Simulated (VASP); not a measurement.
These are HSE06 screened hybrid, VASP's PBE PAW potentials (set 64) (plane waves; VASP) values and carry that method's errors.

Input for VASP

KPOINTS:
```
Automatic mesh
0
Gamma
1 1 1
0 0 0
```

File POSCAR:
```
Al32As31Se
1
   11.4648462108     0.0000000000     0.0000000000
    0.0000000000    11.4648462108     0.0000000000
    0.0000000000     0.0000000000    11.4648462108
Al As Se
32 31 1
Direct
  0.4986534989   0.0010003308   0.0013646661
  0.7509129604   0.2488617150   0.0005419435
  0.7510374535   0.0003418315   0.2489851695
  0.9989955143   0.0009842457   0.0010632527
  0.2511931130   0.2487093450   0.0014354175
  0.4988630086   0.5008763768   0.0005906449
  0.7513072795   0.7489064445   0.0013129824
  0.2508770234   0.0008422403   0.2487081072
  0.4934461145   0.2430865039   0.2443713385
  0.7567110390   0.5066272417   0.2434615335
  0.4989377085   0.0001347713   0.5012556362
  0.7574826339   0.2425794203   0.5078582334
  0.7513634319   0.0008385909   0.7492659433
  0.9989353856   0.5013517657   0.0013262697
  0.2509585259   0.7489320974   0.0010860037
  0.9996509228   0.2488779612   0.2490466035
  0.2504051115   0.5009753411   0.2489499043
  0.4989287274   0.7495509615   0.2490887813
  0.9989806910   0.0008822015   0.5014010721
  0.2500484336   0.2488217507   0.5011407647
  0.4925624249   0.5070206055   0.5079729107
  0.7510810550   0.7497209776   0.5011463469
  0.2510057305   0.0009671655   0.7490939707
  0.4989313954   0.2487506943   0.7500289212
  0.7511246695   0.5010686419   0.7499741140
  0.9989949281   0.7489022877   0.2486606108
  0.9997757432   0.5011095785   0.5011480401
  0.2510650928   0.7488688128   0.5013913655
  0.9990895407   0.2486322383   0.7493771909
  0.2508220369   0.5013787487   0.7493071030
  0.4985995130   0.7489554053   0.7493303742
  0.9989805236   0.7489705464   0.7490102972
  0.6255859299   0.1248322119   0.1251101750
  0.8751491108   0.3741278075   0.1248866289
  0.8752370579   0.1247222232   0.3743967413
  0.1251860190   0.1249647618   0.1250757146
  0.3750824074   0.3753475779   0.1252702787
  0.6241609222   0.6251037870   0.1249206199
  0.8750180176   0.8747861485   0.1250733651
  0.3744970886   0.1243958099   0.3761699158
  0.8752118590   0.6252106707   0.3758731183
  0.6241526649   0.1245454456   0.6255679017
  0.8755077943   0.3759055448   0.6256188630
  0.8748932653   0.1249448842   0.8749983409
  0.1248153456   0.6249451921   0.1250991734
  0.3749962390   0.8751086597   0.1251088707
  0.1249874361   0.3750042591   0.3749993835
  0.3748503912   0.6250469845   0.3745358912
  0.6249952456   0.8749330727   0.3750395423
  0.1246706833   0.1248722694   0.6251741015
  0.3743609092   0.3738571320   0.6257824368
  0.6258921159   0.6253556159   0.6256088066
  0.8749775846   0.8751948371   0.6250943617
  0.3749432388   0.1248750104   0.8754877792
  0.6249756472   0.3749637352   0.8751986198
  0.8750747241   0.6250602241   0.8754239898
  0.1249709479   0.8748894696   0.3751371077
  0.1252493833   0.6250208074   0.6250895133
  0.3749644512   0.8746562551   0.6251821329
  0.1250325717   0.3749744460   0.8753627103
  0.3749919544   0.6248788554   0.8750189167
  0.6249871908   0.8749805097   0.8753011040
  0.1249805233   0.8749693915   0.8750559221
  0.6250970493   0.3751575607   0.3758964602
```

### INCAR
```
! general
SYSTEM   = Al32As31Se
PREC     = Normal
ENCUT    = 400   ! plane-wave cut-off (eV)
LREAL    = Auto   ! projection in real space or not
LASPH    = .TRUE.   ! aspherical one-centre terms
ISYM     = 0
NELECT   = 258.0

! electronic loop
EDIFF    = 1E-5
NELM     = 50
NELMIN   = 4
ALGO     = Normal   ! blocked Davidson
LMAXMIX  = 4

! smearing
ISMEAR   = 0
SIGMA    = 0.05

! functional
GGA      = PE   ! PBE
LHFCALC  = .TRUE.
AEXX     = 0.25
HFSCREEN = 0.2
PRECFOCK = Fast

! ions
ISIF     = 0

! output
LWAVE    = .FALSE.
LCHARG   = .FALSE.
```

POTCAR, in this order: Al As Se (PBE.64 set). Program: vasp_gam. Read from the step before: WAVECAR.

Output of the run:

### OSZICAR
```
       N       E                     dE             d eps       ncg     rms          rms(c)
DAV:   1    -0.341985293058E+03   -0.34199E+03   -0.22054E+01   372   0.989E+00    0.432E+01
DAV:   2    -0.342155881394E+03   -0.17059E+00   -0.74570E-01   390   0.192E+00    0.337E+01
DAV:   3    -0.342126661990E+03    0.29219E-01   -0.20262E-02   384   0.302E-01    0.211E+01
DAV:   4    -0.342114791485E+03    0.11871E-01   -0.46368E-03   344   0.127E-01    0.125E+01
DAV:   5    -0.342110810216E+03    0.39813E-02   -0.14997E-03   350   0.696E-02    0.740E+00
DAV:   6    -0.342109450840E+03    0.13594E-02   -0.41405E-04   342   0.382E-02    0.433E+00
DAV:   7    -0.342108998711E+03    0.45213E-03   -0.13578E-04   366   0.229E-02    0.249E+00
DAV:   8    -0.342108858775E+03    0.13994E-03   -0.45058E-05   278   0.138E-02    0.143E+00
DAV:   9    -0.342108820452E+03    0.38322E-04   -0.16719E-05   198   0.956E-03    0.832E-01
DAV:  10    -0.342108816457E+03    0.39953E-05   -0.83015E-06   182   0.694E-03
   1 F= -.34210882E+03 E0= -.34210882E+03  d E =-.182594E-08
```

File OUTCAR:
```
------------------------ aborting loop because EDIFF is reached ----------------------------------------
  volume of cell :     1506.97
      direct lattice vectors                 reciprocal lattice vectors
    11.464846211  0.000000000  0.000000000     0.087223150  0.000000000  0.000000000
     0.000000000 11.464846211  0.000000000     0.000000000  0.087223150  0.000000000
     0.000000000  0.000000000 11.464846211     0.000000000  0.000000000  0.087223150
  FREE ENERGIE OF THE ION-ELECTRON SYSTEM (eV)
  ---------------------------------------------------
  free  energy   TOTEN  =      -342.1088164571 eV

  energy  without entropy=     -342.1088164552  energy(sigma->0) =     -342.10881646

  exchange ACFDT corr.  =         0.00000000  see jH, gK, PRB 81, 115126
```
(Selected blocks of OUTCAR.)

The cell is charged, with a uniform compensating background. The supercell is sampled at Γ alone, which is coarse: total energies, pressure and levels can be off, energies of defects by several tenths of an eV.

The cell is a supercell with a defect, built from AlAs (zinc blende): Se_As, charge -1. The cell's shape comes from a PBE relaxation. The run is not spin-polarised, so no state with unpaired spins was tried.
